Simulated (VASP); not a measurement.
# LaGe3Ir: structure and properties in VASP, part 3 of 5

Wanted: the relaxed cell of LaGe3Ir and its properties. The start is a computed cell from the Materials Project.

VASP 6.6.1; rev-vdW-DF2; plane waves and PAW (La, Ge_d, Ir).

So far. Step 2 (Relaxing cell and atoms (rev-vdW-DF2)): It ends with a largest force of 0.010 eV/Å and a pressure of 0.01 GPa. Step 3 (Single point with fields (rev-vdW-DF2)): In this run the pressure is 0.05 GPa, small enough to go on. The relaxed cell has a = 4.450, c = 10.096 Å (conventional setting).

### 4. Band structure (rev-vdW-DF2)

The mesh alone shows little of the dispersion and can miss band extrema, so KPOINTS_OPT adds a path through the symmetry points after the self-consistent cycle.

Contents of INCAR:

```
SYSTEM = LaGe3Ir
PREC = Accurate
ENCUT = 410
EDIFF = 1E-06
NELM = 100
ISMEAR = 0
SIGMA = 0.05
LREAL = .FALSE.
ALGO = Normal
GGA = MK
AGGAC = 0
LUSE_VDW = .TRUE.
PARAM1 = 0.1234
PARAM2 = 0.711357
ZAB_VDW = -1.8867
LASPH = .TRUE.
NBANDS = 47
LORBIT = 11
LWAVE = .FALSE.
LCHARG = .FALSE.
KPAR = 4
```

Contents of POSCAR:

```
LaGe3Ir
1.0
    0.0000000000     -4.4496803718      0.0000000000
   -4.4496803718      0.0000000000      0.0000000000
    2.2248401859     -2.2248401859     -5.0478798810
La Ge Ir
1 3 1
Direct
    0.5794644709      0.4205355291      0.8410710582
    0.3431712887      0.1568287113      0.3136574225
    0.8431712887      0.6568287113      0.3136574225
    0.9994738649      0.0005261351      0.0010522703
    0.2377565768      0.7622434232      0.5244868464
```

Contents of KPOINTS:

```
Automatic mesh
0
Gamma
7 7 7
0 0 0
```

Contents of KPOINTS_OPT:

```
Line mode
16
Line-mode
Reciprocal
  0.00000000   0.00000000   0.00000000 GAMMA
 -0.50000000  -0.50000000   0.00000000 X

 -0.50000000  -0.50000000   0.00000000 X
 -0.40287084  -0.59712916   0.09712916 Y

 -0.40287084  -0.59712916   0.09712916 Y
  0.00000000  -0.59712916   0.29856458 S

  0.00000000  -0.59712916   0.29856458 S
  0.00000000   0.00000000   0.00000000 GAMMA

  0.00000000   0.00000000   0.00000000 GAMMA
  0.00000000   0.00000000  -0.50000000 Z

  0.00000000   0.00000000  -0.50000000 Z
  0.00000000  -0.40287084  -0.29856458 S1

  0.00000000  -0.40287084  -0.29856458 S1
  0.00000000  -0.50000000   0.00000000 N

  0.00000000  -0.50000000   0.00000000 N
 -0.50000000  -0.50000000  -0.25000000 P

 -0.50000000  -0.50000000  -0.25000000 P
 -0.40287084  -0.40287084  -0.50000000 Y1

 -0.40287084  -0.40287084  -0.50000000 Y1
  0.00000000   0.00000000  -0.50000000 Z

 -0.50000000  -0.50000000   0.00000000 X
 -0.50000000  -0.50000000  -0.25000000 P
```

The projector-augmented-wave data sets are La, Ge_d and Ir (PBE family, release 64).

Launch:

```console
> mpirun -np 4 vasp_std
```

Output:

```text
[banner, memory and clock lines left out]
running    4 mpi-ranks, on    1 nodes
 distrk:  each k-point on    1 cores,    4 groups
 distr:  one band on    1 cores,    1 groups

 POSCAR found type information on POSCAR LaGeIr
 POSCAR found :  3 types and       5 ions
 [... a notice as in an earlier step ...]

 [... a notice as in an earlier step ...]

 LDA part: xc-table for (Slater+PW92), standard interpolation
 POSCAR, INCAR and KPOINTS ok, starting setup
 FFT: planning ... GRIDC
 FFT: planning ... GRID_SOFT
 FFT: planning ... GRID
 WAVECAR not read
 entering main loop
       N       E                     dE             d eps       ncg     rms          rms(c)
DAV:   1     0.613474190369E+03    0.61347E+03   -0.21933E+04  4726   0.279E+03
DAV:   2     0.115561025755E+03   -0.49791E+03   -0.43593E+03  3768   0.690E+02
DAV:   3    -0.798971295844E+01   -0.12355E+03   -0.11727E+03  3879   0.203E+02
DAV:   4    -0.182907766552E+02   -0.10301E+02   -0.10089E+02  5362   0.651E+01
DAV:   5    -0.188509016619E+02   -0.56013E+00   -0.55690E+00  5963   0.147E+01    0.125E+01
DAV:   6    -0.184981936235E+02    0.35271E+00   -0.43748E+00  6178   0.161E+01    0.413E+00
DAV:   7    -0.181536000647E+02    0.34459E+00   -0.16057E+00  5496   0.870E+00    0.352E+00
DAV:   8    -0.181022193418E+02    0.51381E-01   -0.23761E-01  4595   0.350E+00    0.653E-01
DAV:   9    -0.180997762891E+02    0.24431E-02   -0.52720E-02  5451   0.205E+00    0.318E-01
DAV:  10    -0.180983874469E+02    0.13888E-02   -0.10913E-02  5372   0.822E-01    0.948E-02
DAV:  11    -0.180984474406E+02   -0.59994E-04   -0.89595E-04  6102   0.191E-01    0.385E-02
DAV:  12    -0.180984553209E+02   -0.78802E-05   -0.79940E-05  5120   0.642E-02    0.170E-02
DAV:  13    -0.180984564530E+02   -0.11321E-05   -0.96605E-06  5575   0.211E-02    0.419E-03
DAV:  14    -0.180984564949E+02   -0.41960E-07   -0.14415E-06  2785   0.125E-02
   1 F= -.18098456E+02 E0= -.18097357E+02  d E =-.219849E-02
 Start KPOINTS_OPT (optional k-point list driver)
k-point batch [1-40\176]
       N       E                     dE             ncg
DAV:   1     0.589914155341E+04   -0.51253E+05     4616
DAV:   2    -0.146404915480E+05   -0.20540E+05     3776
DAV:   3    -0.197084851797E+05   -0.50680E+04     3886
DAV:   4    -0.201194080678E+05   -0.41092E+03     5224
DAV:   5    -0.201413513976E+05   -0.21943E+02     6181
DAV:   6    -0.201422472601E+05   -0.89586E+00     5886
DAV:   7    -0.201422709399E+05   -0.23680E-01     6107
DAV:   8    -0.201422720252E+05   -0.10853E-02     6068
DAV:   9    -0.201422720837E+05   -0.58508E-04     5628
DAV:  10    -0.201422720860E+05   -0.22650E-05     3320
DAV:  11    -0.201422720863E+05   -0.32843E-06     2890
[...]
k-point batch [161-176\176]
       N       E                     dE             ncg
DAV:   1     0.375954642725E+05   -0.25544E+05     1864
DAV:   2     0.294963707170E+05   -0.80991E+04     1504
DAV:   3     0.274616418377E+05   -0.20347E+04     1553
DAV:   4     0.273011704102E+05   -0.16047E+03     2080
DAV:   5     0.272929147238E+05   -0.82557E+01     2449
DAV:   6     0.272925878385E+05   -0.32689E+00     2350
DAV:   7     0.272925799789E+05   -0.78596E-02     2480
DAV:   8     0.272925795909E+05   -0.38798E-03     2443
DAV:   9     0.272925795753E+05   -0.15620E-04     2217
DAV:  10     0.272925795743E+05   -0.10109E-05     1378
DAV:  11     0.272925795741E+05   -0.19086E-06     1289
```

Run time: 3.2 min. Hardware: 4 MPI ranks of Intel Xeon Platinum 8259CL at 2.50GHz (Skylake/Cascade Lake), shared host; peak memory 1.9 GiB.

From OUTCAR (step 4):

```text
The static configuration has the point symmetry C_4v.

 Found     40 irreducible k-points:

   k-points           NKPTS =     40   k-points in BZ     NKDIM =     40   number of bands    NBANDS=     47

   NELECT =      62.0000    total number of electrons

 E-fermi :   8.1897

 k-point     1 :       0.0000    0.0000    0.0000
  band No.  band energies     occupation
    ...
     28       5.6007      2.00000
     29       6.7695      2.00000
     30       6.7695      2.00000
     31       8.1796      1.22570
     32       8.1796      1.22570
     33       9.4483      0.00000
     34       9.5319      0.00000
     35      10.0718      0.00000
     36      10.0869      0.00000
     37      10.0869      0.00000
    ...

 k-point     2 :       0.1429    0.0000    0.0000
  band No.  band energies     occupation
    ...
     28       5.6276      2.00000
     29       6.7611      2.00000
     30       6.8086      2.00000
     31       7.5165      2.00000
     32       7.9028      2.00000
     33       9.5512      0.00000
     34       9.7852      0.00000
     35      10.0657      0.00000
     36      10.0684      0.00000
     37      10.1174      0.00000
    ...

Total vdW correction in eV:      9.3621263

  Total        0.0279128      0.0279128      0.0125697      0.0000000      0.0000000     -0.0000000
  in kB        0.4474521      0.4474521      0.2014973      0.0000000      0.0000000     -0.0000000
  external PRESSURE =       0.3654672 kB  Pullay stress =       0.0000000 kB

 POSITION                                       TOTAL-FORCE (eV/Angst)
 -----------------------------------------------------------------------------------
      0.00000     -4.44968     -4.24563        -0.000000      0.000000      0.008611
     -0.00000     -2.22484     -1.58330         0.000000     -0.000000     -0.003601
     -2.22484     -4.44968     -1.58330         0.000000     -0.000000     -0.003601
      0.00000     -4.44968     -0.00531        -0.000000      0.000000     -0.004620
     -2.22484     -2.22484     -2.64755         0.000000     -0.000000      0.003210
 -----------------------------------------------------------------------------------
    total drift:                                0.000488     -0.000487     -0.001871

  FREE ENERGIE OF THE ION-ELECTRON SYSTEM (eV)
  ---------------------------------------------------
  free  energy   TOTEN  =       -18.0984564949 eV

  energy  without entropy=      -18.0962580072  energy(sigma->0) =      -18.09735725

Total vdW correction in eV:      9.3621587

 total charge
# of ion       s       p       d       f       tot
--------------------------------------------------
    1        1.996   5.638   0.692   0.170   8.496
    2        1.161   1.164  10.065   0.000  12.390
    3        1.161   1.164  10.065   0.000  12.390
    4        1.156   1.213  10.051   0.000  12.420
    5        0.668   0.658   7.200   0.000   8.526
--------------------------------------------------
tot          6.142   9.837  38.072   0.170  54.222

[... 7 parts as in an earlier step ...]

[... 5 further parts left out ...]
```

Spin-orbit coupling is off here; with elements this heavy it splits and shifts levels by tenths of an eV or more. The cell is typed on its shortest vectors, so the axes of tensors and the coordinates of k-points follow the printed cell and not the standard setting.

This step gave:

| Quantity | Value |
| --- | --- |
| bands | 47 |
| pressure | 0.03655 GPa |

The electronic bands at the labelled points (eV, zero at the Fermi level; # counts the bands kept):

```csv
point,#8,#9,#10,#11,#12,#13,#14,#15
Γ,-2.59,-1.42,-1.42,-0.01,-0.01,1.26,1.34,1.88
0.47 of the way,-2.08,-1.88,-1.53,-0.97,0.10,1.54,1.79,1.83
X,-2.80,-2.67,-1.79,-1.62,1.67,1.68,1.84,1.92
0.47 of the way,-2.69,-2.53,-1.82,-1.53,1.63,1.69,1.83,1.92
Y,-2.60,-2.20,-1.82,-1.30,1.52,1.70,1.79,1.89
0.47 of the way,-2.65,-1.83,-1.06,-0.84,0.86,1.49,1.75,1.79
S,-2.35,-2.11,-1.43,-0.22,0.79,1.50,1.79,1.80
0.53 of the way,-2.03,-1.89,-1.18,-1.06,-0.83,1.55,1.75,1.89
Γ,-2.59,-1.42,-1.42,-0.01,-0.01,1.26,1.34,1.88
0.53 of the way,-2.06,-2.06,-1.33,0.79,0.79,1.04,1.23,1.84
Z,-2.42,-2.17,-0.25,0.88,0.88,1.03,1.36,1.84
0.47 of the way,-2.46,-1.84,0.03,0.44,1.21,1.22,1.35,1.71
S1,-2.35,-2.11,-1.43,-0.22,0.79,1.50,1.79,1.80
0.47 of the way,-2.40,-2.15,-1.38,-0.41,0.48,1.47,1.81,1.83
N,-2.54,-1.97,-1.24,-0.51,0.25,1.32,1.82,1.85
0.47 of the way,-2.58,-2.10,-1.54,-0.77,0.87,1.46,1.78,1.81
P,-2.64,-2.19,-2.19,-1.68,1.29,1.75,1.75,1.92
0.47 of the way,-2.67,-2.41,-1.96,-1.53,1.45,1.70,1.81,1.92
Y1,-2.60,-2.20,-1.82,-1.30,1.52,1.70,1.79,1.89
0.47 of the way,-2.64,-0.84,-0.49,-0.09,0.24,0.90,1.56,1.72
Z,-2.42,-2.17,-0.25,0.88,0.88,1.03,1.36,1.84
jump to X,-2.80,-2.67,-1.79,-1.62,1.67,1.68,1.84,1.92
0.47 of the way,-2.74,-2.53,-1.89,-1.64,1.52,1.69,1.82,1.92
P,-2.64,-2.19,-2.19,-1.68,1.29,1.75,1.75,1.92
```

Of the projections kept (La, Ge, Ir), the largest for each band there; the rest of the weight can lie on other orbitals:

```csv
point,#8,#9,#10,#11,#12,#13,#14,#15
Γ,Ir 0.78,Ir 0.69,Ir 0.69,Ge 0.57,Ge 0.57,Ge 0.64,Ir 0.56,La 0.98
X,Ir 0.88,Ir 0.52,Ir 0.70,Ir 0.74,La 0.94,La 0.80,La 0.95,La 0.99
Y,Ir 0.81,Ir 0.56,Ir 0.80,Ir 0.61,La 0.79,La 0.86,La 0.96,La 0.93
S,Ir 0.50,Ir 0.44,Ge 0.62,Ir 0.51,Ir 0.41,La 0.56,La 0.92,La 0.87
Γ,Ir 0.78,Ir 0.69,Ir 0.69,Ge 0.57,Ge 0.57,Ge 0.64,Ir 0.56,La 0.98
Z,Ir 0.50,Ir 0.53,Ge 0.70,La 0.67,La 0.67,La 0.68,La 0.78,La 0.82
```

There is no gap at this level.

### 5. Density of states (rev-vdW-DF2)

A density of states needs more k-points than a total energy; ISMEAR = -5 takes tetrahedra, and LORBIT projects the states on the PAW spheres. The mesh is finer than in the run before.

INCAR, as its differences from that of step 4:

```diff
@@ -5,3 +5,3 @@
 NELM = 100
-ISMEAR = 0
+ISMEAR = -5
 SIGMA = 0.05
@@ -21 +21,2 @@
 KPAR = 4
+NEDOS = 2001
```

POSCAR is that of step 4.

Contents of KPOINTS:

```
Automatic mesh
0
Gamma
10 10 10
0 0 0
```

Launch:

```console
> mpirun -np 4 vasp_std
```

Output:

```text
[... set-up lines as in an earlier step ...]
 entering main loop
       N       E                     dE             d eps       ncg     rms          rms(c)
DAV:   1     0.620008524509E+03    0.62001E+03   -0.22021E+04 11889   0.279E+03
DAV:   2     0.117951269580E+03   -0.50206E+03   -0.43743E+03  9612   0.687E+02
DAV:   3    -0.782474535568E+01   -0.12578E+03   -0.11911E+03  9847   0.204E+02
DAV:   4    -0.182771791085E+02   -0.10452E+02   -0.10254E+02 13600   0.656E+01
DAV:   5    -0.188445062255E+02   -0.56733E+00   -0.56421E+00 15192   0.148E+01    0.125E+01
DAV:   6    -0.185005531805E+02    0.34395E+00   -0.44414E+00 15957   0.162E+01    0.414E+00
DAV:   7    -0.181497380172E+02    0.35082E+00   -0.15963E+00 13973   0.869E+00    0.352E+00
DAV:   8    -0.180993364239E+02    0.50402E-01   -0.23992E-01 11791   0.342E+00    0.654E-01
DAV:   9    -0.180969188316E+02    0.24176E-02   -0.52547E-02 13779   0.203E+00    0.318E-01
DAV:  10    -0.180954212781E+02    0.14976E-02   -0.11012E-02 14081   0.819E-01    0.949E-02
DAV:  11    -0.180954978624E+02   -0.76584E-04   -0.86056E-04 15260   0.187E-01    0.385E-02
DAV:  12    -0.180954977580E+02    0.10441E-06   -0.75887E-05 13399   0.599E-02    0.169E-02
DAV:  13    -0.180954966907E+02    0.10673E-05   -0.89753E-06 13961   0.185E-02    0.406E-03
DAV:  14    -0.180954956447E+02    0.10460E-05   -0.12086E-06  7068   0.925E-03    0.175E-03
DAV:  15    -0.180954964538E+02   -0.80910E-06   -0.43573E-07  6859   0.604E-03
   1 F= -.18095496E+02 E0= -.18095496E+02  d E =0.000000E+00
 -----------------------------------------------------------------------------
|                                                                             |
|           W    W    AA    RRRRR   N    N  II  N    N   GGGG   !!!           |
|           W    W   A  A   R    R  NN   N  II  NN   N  G    G  !!!           |
|           W    W  A    A  R    R  N N  N  II  N N  N  G       !!!           |
|           W WW W  AAAAAA  RRRRR   N  N N  II  N  N N  G  GGG   !            |
|           WW  WW  A    A  R   R   N   NN  II  N   NN  G    G                |
|           W    W  A    A  R    R  N    N  II  N    N   GGGG   !!!           |
|                                                                             |
|     Tetrahedron method does not include variations of the Fermi             |
|     occupations, so forces and stress will be inaccurate. We suggest        |
|     using a different smearing scheme ISMEAR = 1 or 2 for metals in         |
|     relaxations.                                                            |
|                                                                             |
 -----------------------------------------------------------------------------
```

Elapsed: 2.5 min, on 4 MPI ranks; peak memory 2.5 GiB; 9.9 min of CPU time.

From OUTCAR (step 5):

```text
   k-points           NKPTS =    102   k-points in BZ     NKDIM =    102   number of bands    NBANDS=     47

   NELECT =      62.0000    total number of electrons

 E-fermi :   8.2153

 k-point     1 :       0.0000    0.0000    0.0000
  band No.  band energies     occupation
    ...
     28       5.6048      2.00000
     29       6.7725      2.00000
     30       6.7725      2.00000
     31       8.1787      1.87770
     32       8.1787      1.66751
     33       9.4458      0.00000
     34       9.5352      0.00000
     35      10.0682      0.00000
     36      10.0845      0.00000
     37      10.0845      0.00000
    ...

Total vdW correction in eV:      9.3618964

  Total        0.0223061      0.0223061      0.1290540      0.0000000      0.0000000      0.0000000
  in kB        0.3575755      0.3575755      2.0687855      0.0000000      0.0000000      0.0000000
  external PRESSURE =       0.9279788 kB  Pullay stress =       0.0000000 kB

 POSITION                                       TOTAL-FORCE (eV/Angst)
 -----------------------------------------------------------------------------------
      0.00000     -4.44968     -4.24563         0.000000      0.000000      0.027893
     -0.00000     -2.22484     -1.58330         0.000000      0.000000     -0.048069
     -2.22484     -4.44968     -1.58330        -0.000000     -0.000000     -0.048069
      0.00000     -4.44968     -0.00531        -0.000000      0.000000      0.023713
     -2.22484     -2.22484     -2.64755         0.000000     -0.000000      0.044532
 -----------------------------------------------------------------------------------
    total drift:                                0.000488     -0.000487     -0.001559

  FREE ENERGIE OF THE ION-ELECTRON SYSTEM (eV)
  ---------------------------------------------------
  free  energy   TOTEN  =       -18.0954964538 eV

  energy  without entropy=      -18.0954964538  energy(sigma->0) =      -18.09549645

Total vdW correction in eV:      9.3618917

[... 6 parts as in an earlier step ...]

[... 10 further parts left out ...]
```

With tetrahedra the forces and stress of a metal are not exact derivatives of the energy.

Numbers from this step:

```yaml
electronic_steps: 15
irreducible_k_points: 102
fermi_energy: 8.215 eV
pressure: 0.09280 GPa
dos_at_the_fermi_level: 1.416 states/eV/cell
```

The density of states has structure finer than the step of the table below, so its rows give means over 0.5 eV, whole bins alone (the curve runs from -12.0 to 2.07 eV). Peaks (eV: height): total -3.95: 7.01, -2.64: 7.69, 1.90: 35.4; La f 1.90: 30.1; Ir d -4.47: 2.54, -3.95: 2.71, -2.64: 3.95, -2.03: 2.05; Ge p -4.64: 1.43, -4.47: 1.59, -3.95: 1.47, -2.03: 1.08; La d -2.64: 0.280, -1.33: 0.377, 1.46: 0.693, 1.90: 0.964.

States under -12.0 eV and over 2.1 eV are left out. The density of states by energy, zero at the Fermi level; means over each step; values in states/eV/cell:

```csv
energy (eV),total,La f,Ir d,Ge p,La d,Ge s,Ir s
-11.5,0.647,3.1e-5,0.00391,0.00957,6.5e-4,0.330,0.0413
-11.0,1.09,5.6e-5,0.0150,0.0254,0.00307,0.558,0.0494
-10.5,1.36,2.4e-4,0.0318,0.0454,0.00759,0.706,0.0332
-10.0,0.621,2.0e-4,0.0177,0.0254,0.00558,0.321,0.0133
-9.5,1.03,5.0e-4,0.0403,0.0435,0.00776,0.505,0.0765
-9.0,1.66,0.00127,0.0891,0.0642,0.0158,0.843,0.0848
-8.5,1.64,0.00208,0.0997,0.0705,0.0160,0.816,0.100
-8.0,1.78,0.00364,0.172,0.0683,0.0179,0.924,0.0561
-7.5,1.80,0.00527,0.196,0.0721,0.0148,0.945,0.0447
-7.0,0.224,8.8e-4,0.0251,0.00866,9.9e-4,0.120,0.00370
-6.5,0,0,0,0,0,0,0
-6.0,0.187,5.3e-4,0.0142,0.0524,0.00251,0.00293,0.0429
-5.5,0.739,0.00241,0.110,0.200,0.00987,0.0201,0.125
-5.0,1.90,0.00520,0.508,0.491,0.0284,0.0444,0.113
-4.5,4.98,0.0112,1.86,1.15,0.0856,0.0760,0.114
-4.0,4.15,0.0121,1.76,0.841,0.0726,0.0538,0.167
-3.5,3.05,0.00774,1.50,0.513,0.0577,0.0284,0.0448
-3.0,3.87,0.0149,2.19,0.506,0.0774,0.0716,0.0127
-2.5,4.97,0.0265,2.34,0.654,0.196,0.104,0.0480
-2.0,3.90,0.0354,1.36,0.708,0.182,0.0715,0.0465
-1.5,3.51,0.0532,0.943,0.624,0.253,0.0934,0.0345
-1.0,2.27,0.0502,0.547,0.400,0.171,0.0816,0.0261
-0.5,1.71,0.0707,0.390,0.320,0.113,0.0703,0.0143
0.0,1.55,0.106,0.313,0.310,0.111,0.0611,0.00548
0.5,1.81,0.215,0.311,0.336,0.140,0.0783,0.0118
1.0,2.18,0.472,0.205,0.254,0.298,0.0784,0.0225
1.5,7.04,3.77,0.472,0.383,0.624,0.169,0.0291
```

The finer mesh and the other smearing move the Fermi level by +0.03 eV from the 7×7×7 run, a small shift, which tests the Fermi level alone. Of the states within 0.3 eV of the Fermi level, the largest shares in the PAW spheres are Ir d 20 %, Ge p 20 % and La d 7 %. The rest lies in smaller channels or between the spheres.

[end of part 3 of 5]

[Lines on the potential files, build, host, timing and source positions are cut from VASP's logs without a mark.]

[Logs are printed without paths, hosts, clocks, repeated set-up lines and the standing remarks that a program may print on its own settings, such as how far it seeks lower states.]

[Hosts, paths, dates, database ids (printed as entryN), source tags and the programs' standing remarks are cut or masked in the printed files.]

[A measured line is paired with the nearest computed mode of its activity, which favours agreement.]

[In band tables of VASP the shares of atoms and orbitals are scaled to a sum of 1 inside the atoms' spheres.]
